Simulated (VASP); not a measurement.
VASP runs on ZnCu$_{2}$GeS$_{4}$ (space group I-42m) share one base input (PBEsol GGA, plane waves, VASP's PBE PAW potentials (set 64)) and change the settings named in each case.

POSCAR:
```
ZnCu2GeS4
1.0
 -2.6100590000   2.6100590000   5.2471030000
  2.6100590000  -2.6100590000   5.2471030000
  2.6100590000   2.6100590000  -5.2471030000
Zn Cu Ge S
1 2 1 4
direct
  0.0000000000   0.0000000000   0.0000000000
  0.2500000000   0.7500000000   0.5000000000
  0.7500000000   0.2500000000   0.5000000000
  0.5000000000   0.5000000000   0.0000000000
  0.8701200000   0.8701200000   0.4855400000
  0.1298800000   0.6154200000   0.0000000000
  0.3845800000   0.3845800000   0.5144600000
  0.6154200000   0.1298800000   0.0000000000
```

KPOINTS:
```
kpoints
0
gamma
  5 5 5
```

### INCAR
```
EDIFF = 1E-6
LMAXMIX = 4   ! l cut-off of mixed one-centre charges
ALGO = Normal   ! blocked Davidson
ISMEAR = -1   ! Fermi-Dirac
LCHARG = .FALSE.
ENCUT = 300
NELM = 100
GGA = PS   ! PBEsol
SYSTEM = ZnCu2GeS4
SIGMA = 0.05
LREAL = .FALSE.   ! projection in real space or not
PREC = Accurate
LASPH = .TRUE.   ! aspherical one-centre terms
ISIF = 2
LWAVE = .FALSE.
```

POTCAR, in this order: Zn Cu Ge_d S (PBE.64 set). Program: vasp_std.

| change | E(σ→0) (eV/atom) | pressure (GPa) |
|---|---|---|
| base run | -4.5569 | 0.86 |
| GGA removed, POTCAR Zn Cu Ge_d S (LDA.64 set) | -4.8921 | -1.84 |
| GGA_COMPAT = .FALSE., LNONCOLLINEAR = .TRUE., LSORBIT = .TRUE., MAGMOM = 0.0 0.0 0.0 0.0 0.0 0.0 0.0 0.0 0.0 0.0 0.0 0.0 0.0 0.0 0.0 0.0 0.0 0.0 0.0 0.0 0.0 0.0 0.0 0.0, program vasp_ncl | -4.5602 | 0.83 |
| KPOINTS 4×4×4 Γ-centred mesh | -4.5566 | 0.86 |
| LDAU = .TRUE., LDAUJ = 0 0 0 0, LDAUL = 2 -1 -1 -1, LDAUTYPE = 2, LDAUU = 4.0 0 0 0 | -4.5188 | 0.36 |
 Energies of different potentials or functionals have different zeros.  At 300 eV the pressure can carry a Pulay error.

Left out are runs that ran out of time, are held back, or changed the cell or the kind of run, fixed moments of cells without a moment, rows past the twelfth, gaps on odd meshes, pressures of charged cells and columns that move by less than the noise.

The structure comes from a computed database's ZnCu2GeS4 entry; how it stands against other phases isn't given here. The cell was not relaxed at this level, its lattice was scaled by up to 2.5 %.
